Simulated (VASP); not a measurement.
VASP runs on YbN (a trial cell in the CsCl structure, space group Pm-3m) share one base input (PBE GGA, plane waves, VASP's PBE PAW potentials (set 64)) and change the settings named in each case.

**KPOINTS**
```
K-points
0
Gamma
8 8 8
```

File POSCAR:
```
YbN
1
    2.8189210000     0.0000000000     0.0000000000
    0.0000000000     2.8189210000     0.0000000000
    0.0000000000     0.0000000000     2.8189210000
Yb N
1 1
Direct
  0.0000000000   0.0000000000   0.0000000000
  0.5000000000   0.5000000000   0.5000000000
```

**INCAR**
```
SYSTEM = YbN
PREC = Accurate; ENCUT = 520; LREAL = F
LASPH = T
EDIFF = 1E-6; NELM = 100; ALGO = Normal
LMAXMIX = 6
ISMEAR = 0; SIGMA = 0.05
GGA = PE
ISIF = 2
LWAVE = F; LCHARG = F
```

POTCAR, in this order: Yb_2 N (PBE.64 set). Program: vasp_std.

| change | E(σ→0) (eV/atom) | pressure (GPa) | −TS (eV) |
|---|---|---|---|
| base run | -5.2393 | 16.06 | -0.0045 |
| POTCAR Yb_2 N_s (PBE.64 set) | -5.2436 | 16.07 | -0.0045 |
| ENCUT = 800, POTCAR Yb_2 N_h (PBE.64 set) | -5.2417 | 14.88 | -0.0045 |
| POTCAR Yb N (PBE.64 set) | -6.2727 | 28.38 | -0.0028 |
| POTCAR Yb_3 N (PBE.64 set) | -7.1607 | 23.98 | -0.0006 |
| ENCUT = 800 | -5.2419 | 16.07 | -0.0045 |
 Energies of different potentials or functionals have different zeros. Yb_2 (divalent) and Yb_3 (trivalent) freeze the 4f electrons in the core, so 4f levels and their magnetism are missing there. Ytterbium is trivalent in known YbN, so Yb_2, used in the base run, freezes the wrong valence for this nitride, and Yb_3 is the fitting frozen-core choice. The potential Yb treats the 4f electrons as valence, here without spin polarisation.

Left out are runs that ran out of time, are held back, or changed the cell or the kind of run, fixed moments of cells without a moment, rows past the twelfth, gaps on odd meshes, pressures of charged cells and columns that move by less than the noise.

The structure was generated: YbN was put into the CsCl type (Pm-3m), which need not be its known phase. The cell was not relaxed at this level. No run is spin-polarised. With Yb_2 and Yb the electron count is odd, which forces a metal; with Yb_3 it is even.
